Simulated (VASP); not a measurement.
# ThS (R-3m) in VASP: single point with PBEsol

Aim: the single point of ThS with PBEsol.

Program: VASP 6.6.1. These are calculated values, not measurements. Logs are shortened: lines on timing, memory, paths and dates and some standing lists are left out, and cuts for length are marked.

## Step 1: The cell of the first run

Symmetry: R-3m, No. 166, trigonal system. Conventional cell: a = 4.111 Å, b = 4.111 Å, c = 10.377 Å, α = 90.00°, β = 90.00°, γ = 120.00°. Within 3.9 Å of Th (site symmetry -3m) lie 6 S at 2.94 Å. Within 3.9 Å of S (site symmetry -3m) lie 6 Th at 2.94 Å.

## Step 2: Single point, PBEsol

File INCAR:

```
ALGO     = Normal         # electronic algorithm
EDIFF    = 1E-6           # SCF threshold, eV
ENCUT    = 520            # plane-wave cutoff, eV
GGA      = PS             # functional
ISIF     = 2              # what is computed and relaxed
ISMEAR   = 0              # smearing method
LASPH    = True           # aspherical terms in the spheres
LCHARG   = False          # write CHGCAR
LREAL    = False          # projectors in reciprocal space
LWAVE    = False          # write WAVECAR
NBANDS   = 16             # bands
NELM     = 100            # most SCF steps
PREC     = Accurate       # precision mode
SIGMA    = 0.15           # smearing width, eV
```

File KPOINTS:

```
k-points
0
Gamma
  16 16 16
```

File POSCAR:

```
ThS
1.0
    0.0592951807      2.9659216839      2.9659216839
    2.9659216839      0.0592951807      2.9659216839
    2.9659216839      2.9659216839      0.0592951807
Th S
1 1
Direct
    0.5000000000      0.5000000000      0.5000000000
    0.0000000000      0.0000000000      0.0000000000
```

Potentials or basis: VASP PAW PBE potentials, release 64 (Th, S).

On the command line:

```
$ cat potpaw_PBE.64/Th/POTCAR potpaw_PBE.64/S/POTCAR > POTCAR
$ mpirun -np 1 vasp_std > vasp.out
```

OUTCAR:

```text
EDIFF = 1E-6
   ENCUT = 520
   GGA = PS
   ISIF = 2
   ISMEAR = 0
   LASPH = True
   LREAL = False
   NELM = 100
   PREC = Accurate

 ion  position               nearest neighbor table
   1  0.500  0.500  0.500-   2 2.94   2 2.94   2 2.94   2 2.94   2 2.94   2 2.94
   2  0.000  0.000  0.000-   1 2.94   1 2.94   1 2.94   1 2.94   1 2.94   1 2.94

  LATTYP: Found a trigonal (rhomboedric) cell.
 ALAT       =     4.1948657653
 COS(alpha) =     0.5198882638

  Lattice vectors:

 A1 = (   0.0592951807,   2.9659216839,   2.9659216839)
 A2 = (   2.9659216839,   0.0592951807,   2.9659216839)
 A3 = (   2.9659216839,   2.9659216839,   0.0592951807)

Analysis of symmetry for initial positions (statically):
=====================================================================
 Subroutine PRICEL returns:
 Original cell was already a primitive cell.

 Routine SETGRP: Setting up the symmetry group for a
 trigonal (rhombohedral) supercell.

 Subroutine GETGRP returns: Found 12 space group operations
 (whereof 12 operations were pure point group operations)
 out of a pool of 12 trial point group operations.

The static configuration has the point symmetry D_3d.

Analysis of symmetry for dynamics (positions and initial velocities):
=====================================================================
 Subroutine PRICEL returns:
 Original cell was already a primitive cell.

 Routine SETGRP: Setting up the symmetry group for a
 trigonal (rhombohedral) supercell.

 Subroutine GETGRP returns: Found 12 space group operations
 (whereof 12 operations were pure point group operations)
 out of a pool of 12 trial point group operations.

The dynamic configuration has the point symmetry D_3d.

 Subroutine INISYM returns: Found 12 space group operations
 (whereof 12 operations are pure point group operations),
 and found     1 'primitive' translations

----------------------------------------------------------------------------------------

                                     Primitive cell

  volume of cell :      50.6160

  direct lattice vectors                    reciprocal lattice vectors
     0.059295181  2.965921684  2.965921684    -0.173723240  0.170318211  0.170318211
     2.965921684  0.059295181  2.965921684     0.170318211 -0.173723240  0.170318211
     2.965921684  2.965921684  0.059295181     0.170318211  0.170318211 -0.173723240

  length of vectors
     4.194865765  4.194865765  4.194865765     0.296978703  0.296978703  0.296978703

[... 80 lines left out ...]
   EDIFF  = 0.1E-05   stopping-criterion for ELM
   LREAL  =      F    real-space projection
   EDIFFG = 0.1E-04   stopping-criterion for IOM
   NSW    =      0    number of steps for IOM
   IBRION =     -1    ionic relax: 0-MD 1-quasi-New 2-CG
   NFREE  =      0    steps in history (QN), initial steepest desc. (CG)
   ISIF   =      2    stress and relaxation
   ISYM   =      2    0-nonsym 1-usesym 2-fastsym
   POTIM  = 0.5000    time-step for ionic-motion
   TEBEG  =    0.0;   TEEND  =   0.0 temperature during run
   PSTRESS=    0.0 pullay stress
   NELECT =      18.0000    total number of electrons
   NUPDOWN=      -1.0000    fix difference up-down
   EMIN   =  10.00;   EMAX   =-10.00  energy-range for DOS
   EFERMI =   0.00;   METHOD = LEGACY
   ISMEAR =     0;   SIGMA  =   0.15  broadening in eV -4-tet -1-fermi 0-gaus
   EFERMI_NEDOS =   21; number of points for ismear=-14 and -15
   IALGO  =     38    algorithm
   IMIX   =      4    mixing-type and parameters
     AMIX     =   0.40;   BMIX     =  1.00
     AMIX_MAG =   1.60;   BMIX_MAG =  1.00
  volume/ion in A,a.u.               =      25.31       170.79
  Fermi-wavevector in a.u.,A,eV,Ry     =   1.159853  2.191805 18.303369  1.345260
  Thomas-Fermi vector in A             =   2.296442
   LORBIT       =      0    0 simple, 1 ext, 2 COOP (PROOUT), +10 PAW based schemes
   GGA     = PS    functional components
   LHFCALC =     F    Hartree Fock is set to
   AEXX    =    0.0000 exact exchange contribution
   IVDW    =     0    specifies the selected vdW correction
   LEPSILON=     F    determine dielectric tensor
   LRPA    =     F    only Hartree local field effects (RPA)
 non-spin polarized calculation
 Gauss-broadening in eV      SIGMA  =   0.15
  energy-cutoff  :      520.00
  volume of cell :       50.62
 maximum number of plane-waves:      1392
   NGX = 15   NGY = 15   NGZ = 15

 number of electron      17.9999999 magnetization

 Free energy of the ion-electron system (eV)
  ---------------------------------------------------
  ext. energy  EPLUGINS =         0.00000000
  ---------------------------------------------------
  free energy    TOTEN  =       -16.17898094 eV

  energy without entropy =      -16.16222160  energy(sigma->0) =      -16.17060127

 E-fermi :   7.9909     XC(G=0): -10.7033

 val. band max:        7.9873641645   @ k =  -0.3750   0.1250   0.0625
 cond. band min:       7.9940215714   @ k =  -0.3750   0.0625   0.0625
 fundamental gap:      0.0066574069
 Fermi energy:         7.9908561047

 k-point     1 :       0.0000    0.0000    0.0000
  band No.  band energies     occupation
      1     -32.2469      2.00000
      2      -9.9877      2.00000
      3      -9.9230      2.00000
      4      -9.9230      2.00000
      5      -6.6178      2.00000
      6       3.9250      2.00000
[... 433 lines left out ...]
      3      -9.9943      2.00000
      4      -9.9377      2.00000
      5      -6.4158      2.00000
      6       3.5364      2.00000
[... 8 lines left out ...]
     15       9.0610      0.00000
     16      10.2167      0.00000

 [... further k-points ...]

------------------------ aborting loop because EDIFF is reached ----------------------------------------

  FORCE on cell =-STRESS in cart. coord.  units (eV):
  Direction    XX          YY          ZZ          XY          YZ          ZX
  --------------------------------------------------------------------------------------
  -------------------------------------------------------------------------------------
  Total       -3.5852279     -3.5852279     -3.5852279     -0.0600386     -0.0600386     -0.0600386
  in kB     -113.4852793   -113.4852793   -113.4852793     -1.9004355     -1.9004355     -1.9004355
  external PRESSURE =    -113.4852793 kB  Pullay stress =       0.0000000 kB

 VOLUME and BASIS-vectors are now :
 -----------------------------------------------------------------------------
  energy-cutoff  :      520.00
  volume of cell :       50.62
      direct lattice vectors                 reciprocal lattice vectors
     0.059295181  2.965921684  2.965921684    -0.173723240  0.170318211  0.170318211
     2.965921684  0.059295181  2.965921684     0.170318211 -0.173723240  0.170318211
     2.965921684  2.965921684  0.059295181     0.170318211  0.170318211 -0.173723240

 POSITION                                       TOTAL-FORCE (eV/Angst)
 -----------------------------------------------------------------------------------
      2.99557      2.99557      2.99557         0.000000     -0.000000      0.000000
      0.00000      0.00000      0.00000        -0.000000      0.000000     -0.000000
 -----------------------------------------------------------------------------------
    total drift:                                0.000000     -0.000000     -0.000000

  FREE ENERGIE OF THE ION-ELECTRON SYSTEM (eV)
  ---------------------------------------------------
  free  energy   TOTEN  =       -16.1789809381 eV

  energy  without entropy=      -16.1622216025  energy(sigma->0) =      -16.17060127
```

Wall time 3.8 min (1 thread of Intel Xeon Platinum 8259CL at 2.50GHz (Skylake/Cascade Lake), shared host); peak memory 0.51 GiB.

What came out:

```
Free energy            : -16.1790 eV
Pressure               : -11.3 GPa
Band gap on the k mesh : zero (band 9 reaches 8.44 eV, above the bottom of band 10 at 7.39 eV)
```

Stress tensor (GPa, compression positive):
```
-11.35  -0.19  -0.19
 -0.19 -11.35  -0.19
 -0.19  -0.19 -11.35
```

Levels at points of the mesh, in eV from the Fermi level:
```
           k point  band 6  band 7  band 8  band 9  band 10  band 11  band 12  band 13
(0.00, 0.00, 0.00)   -4.07   -3.99   -3.99   -0.73    -0.38    -0.38     0.13     0.61
(0.50, 0.00, 0.00)   -6.70   -5.52   -5.36    0.45     1.00     1.08     1.79     1.83
(0.50, 0.50, 0.00)   -4.08   -3.94   -3.90   -2.65     1.40     1.44     1.70     1.73
(0.50, 0.50, 0.50)   -6.70   -5.30   -5.30    0.38     1.07     1.07     1.75     1.75
```

Caveat: the PAW data sets were made with another functional, which shifts forces and pressure a little; spin-orbit coupling is left out, which moves the levels of the heavy elements.
